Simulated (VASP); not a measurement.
Given:

```
CELL_PARAMETERS angstrom
      0.00000     2.24525     2.24525
      2.24525     0.00000     2.24525
      2.24525     2.24525     0.00000
ATOMIC_POSITIONS crystal
  Ta 0.00000 0.00000 0.00000
  C  0.50000 0.50000 0.50000
```

The numbers are results of SCAN meta-GGA, VASP's PBE PAW potentials (set 64) (plane waves; VASP 6.6.1), not measurements. Run with 520 eV cut-off, 14×14×14 Γ-centred mesh, first-order Methfessel-Paxton smearing of 0.10 eV, potentials Ta_pv C.

Problem. Give the stress tensor in GPa (positive for a compressed cell).

Solution. 
```
-9.64   0.00   0.00
 0.00  -9.64   0.00
 0.00   0.00  -9.64
```
The pressure is its mean diagonal, -9.64 GPa.

The compound is TaC in the rock salt structure. This cell is one point of a volume scan, at 1.03 of the reference volume. The electron count is odd and the run is not spin-polarised, which forces a metal.
